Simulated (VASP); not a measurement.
Consider the following.

```
RbVF3
1.0
    4.18510     0.00000     0.00000
    0.00000     4.18510     0.00000
    0.00000     0.00000     4.18510
Rb V F
1 1 3
Direct
  0.00000   0.00000   0.00000
  0.50000   0.50000   0.50000
  0.00000   0.50000   0.50000
  0.50000   0.00000   0.50000
  0.50000   0.50000   0.00000
```

The numbers are results of r2SCAN meta-GGA, VASP's PBE PAW potentials (set 64) (plane waves; VASP), not measurements. Run with 520 eV cut-off, 7×7×7 Γ-centred mesh, Gaussian smearing of 0.010 eV, potentials Rb_sv V_sv F.

The run has a spin-polarised start. With one V per cell, the order is ferromagnetic. Other spin orders were not tried in this run.

Task: What does the run give for the cell moment, energy per atom (σ→0)?

Result: 
```yaml
cell_moment: 3.00 μB
energy per atom (σ→0): -10.551 eV/atom
```

Task: Give the moment on each site (PAW-sphere projection).

Result: 
| site | moment (μB) |
|---|---|
| Rb1 | 0.00 |
| V2 | 2.70 |
| F3 | 0.02 |
| F4 | 0.02 |
| F5 | 0.02 |

The structure comes from a computed database's RbVF3 entry (Pm-3m); how it stands against other phases isn't given here. It was relaxed first.
